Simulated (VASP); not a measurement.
Data:

```xyz
2
Lattice="4.5723 -2.3570 0.0852 4.5723 2.3570 0.0852 3.2851 0.0000 3.9593" Properties=species:S:1:pos:R:3 pbc="T T T"
Bi     2.8460     0.0000     0.9456
Bi     9.5836     0.0000     3.1841
```

Method: vdW-DF2, VASP's PBE PAW potentials (set 64) (plane waves; VASP 6.6.1). Numerical set-up: 520 eV cut-off, 8×8×8 Γ-centred mesh, tetrahedra with Blöchl corrections, potentials Bi_d.

Unless said otherwise, spin-orbit coupling is left out, though it shifts the bands of the heavy elements here.

Question: Tabulate the total density of states (states/eV per cell) against energy (eV; zero at the valence-band maximum or, without a gap, the Fermi level).

Answer: 
```
E (eV) | DOS (states/eV)
    -9.89 | ##################### 1.78
    -9.77 | ####################### 1.91
    -9.54 | ######################## 2.01
    -9.42 | ###################### 1.82
    -9.19 | ############# 1.13
    -9.07 | ########### 0.91
    -8.84 | ####### 0.59
    -8.73 | ###### 0.50
    -8.50 | #### 0.31
    -8.38 | ### 0.24
    -8.15 | # 0.05
    -8.03 |  0.00
    -7.92 |  0.00
    -7.68 |  0.00
    -7.57 |  0.00
    -7.34 |  0.00
    -7.22 |  0.00
    -6.99 |  0.00
    -6.87 |  0.00
    -6.64 |  0.00
    -6.53 |  0.00
    -6.30 |  0.00
    -6.18 |  0.00
    -6.06 |  0.00
    -5.83 |  0.00
    -5.72 |  0.00
    -5.48 |  0.00
    -5.37 |  0.00
    -5.14 |  0.00
    -5.02 |  0.00
    -4.79 |  0.00
    -4.67 |  0.00
    -4.44 |  0.00
    -4.33 |  0.00
    -4.21 |  0.00
    -3.98 |  0.00
    -3.86 |  0.00
    -3.63 |  0.00
    -3.52 | ## 0.20
    -3.28 | ########## 0.85
    -3.17 | ################# 1.46
    -2.94 | ############## 1.21
    -2.82 | ############### 1.26
    -2.59 | ################# 1.40
    -2.47 | #################### 1.68
    -2.24 | ########################## 2.19
    -2.13 | ############################ 2.36
    -2.01 | ############################# 2.43
    -1.78 | ############################## 2.52
    -1.66 | ############################## 2.49
    -1.43 | ############################# 2.45
    -1.32 | ############################## 2.49
    -1.08 | ############################ 2.37
    -0.97 | ########################## 2.20
    -0.74 | ######################### 2.09
    -0.62 | ################### 1.62
    -0.39 | ############# 1.09
    -0.27 | ########## 0.80
    -0.16 | ##### 0.41
     0.07 |  0.00
     0.19 |  0.02
     0.42 | ## 0.16
     0.54 | ### 0.28
     0.77 | ########### 0.96
     0.88 | ###################### 1.88
     1.12 | ######################### 2.14
     1.23 | ####################### 1.92
     1.46 | ################### 1.58
     1.58 | ################### 1.59
     1.70 | #################### 1.65
     1.93 | ##################### 1.76
     2.04 | ###################### 1.86
     2.27 | ######################### 2.08
     2.39 | ########################## 2.18
     2.62 | ####################### 1.93
     2.74 | #################### 1.68
     2.97 | ################# 1.47
     3.09 | ################### 1.56
     3.32 | ################### 1.59
     3.43 | ##################### 1.79
```
Within 2 eV below the valence-band maximum the largest weight inside VASP's projection spheres is Bi p.

The compound is Bi in the a7 structure. It was relaxed first, which changed the volume by +19 %.
